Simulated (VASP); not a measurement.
NbSiN3:

```xyz
10
Lattice="2.5804 1.4898 4.6431 -2.5804 1.4898 4.6431 0.0000 -2.9796 4.6431" Properties=species:S:1:pos:R:3 pbc="T T T"
Nb    0.0000    0.0000    6.9647
Nb    0.0000    0.0000    0.0000
Si    0.0000    0.0000    3.9002
Si    0.0000    0.0000   10.8649
N     1.0064   -1.2961    7.8562
N    -1.6257   -0.2235    7.8562
N     0.6193    1.5196    7.8562
N    -0.6193   -1.4600    5.5346
N     1.5741    0.1937    5.5346
N    -0.9548    1.2663    5.5346
```

The cell was built by a generator and needn't be a form met in nature.

```yaml
Program: VASP 6.6.1
Task: relaxation of cell and atoms
Functional: PBE
Potentials_or_basis: VASP PAW PBE potentials, release 64 (Nb_sv, Si, N)
Cutoff: 520 eV
k_mesh: 3 × 3 × 3
Occupations: gaussian, width 0.15 eV
Spin: no spin polarisation
```

At the start: pressure 11.2 GPa; volume 10.71 Å³/atom.

Q: Where does the relaxation end?

A: Over 17 steps the energy falls by 521.9 meV/atom and the volume is 9.59 Å³/atom (-10.4 %); space group R3c (No. 161, to 0.05 Å).

Step by step:
| step | energy change (eV) | largest force (eV/Å) | pressure (GPa) | volume (Å³) |
| --- | --- | --- | --- | --- |
| 1 | 0.0000 | 4.6654 | 11.23 | 107.10 |
| 2 | -2.3818 | 1.1055 | -26.74 | 119.14 |
| 3 | -2.5415 | 1.6069 | -21.31 | 116.26 |
| 4 | -4.1491 | 1.1716 | 7.12 | 99.44 |
| 5 | -4.3562 | 1.0085 | -2.52 | 103.14 |
| 6 | -4.3567 | 1.0119 | -1.88 | 102.88 |
| 7 | -4.5825 | 0.9424 | 0.57 | 101.19 |
| 8 | -4.6417 | 0.7608 | 3.47 | 99.67 |
| 9 | -4.7727 | 0.6512 | -1.90 | 100.87 |
| 10 | -4.7935 | 0.7200 | -4.30 | 101.51 |
| 11 | -4.9471 | 0.7322 | -2.89 | 100.07 |
| 12 | -5.0488 | 0.7385 | -1.14 | 98.49 |
| 13 | -4.8980 | 1.7348 | 3.65 | 95.39 |
| 14 | -5.0598 | 0.8707 | -0.41 | 97.93 |
| 15 | -5.1963 | 0.3640 | -0.73 | 96.51 |
| 16 | -5.2019 | 0.2671 | -0.78 | 96.23 |
| 17 | -5.2194 | 0.0291 | -0.09 | 95.92 |

Final structure:
```
CELL_PARAMETERS angstrom
2.52340 1.45689 4.34858
-2.52340 1.45689 4.34858
0.00000 -2.91378 4.34858
ATOMIC_POSITIONS crystal
Nb 0.51852 0.51852 0.51852
Nb 0.01852 0.01852 0.01852
Si 0.29287 0.29287 0.29287
Si 0.79287 0.79287 0.79287
N 0.56834 0.16460 0.92767
N 0.16460 0.92767 0.56834
N 0.92767 0.56834 0.16460
N 0.06834 0.42767 0.66460
N 0.66460 0.06834 0.42767
N 0.42767 0.66460 0.06834
```

Caveat: the k mesh is coarse (spacing up to 0.49 Å⁻¹), so the values aren't converged.

The PBE cell relaxation behind this (10 atoms in its input) took 3.8 min of wall time on one MPI rank of Intel Xeon Platinum 8488C (Sapphire Rapids). The command was `mpirun -np 1 vasp_std > vasp.out`. The host was shared with other jobs, which can slow a run.
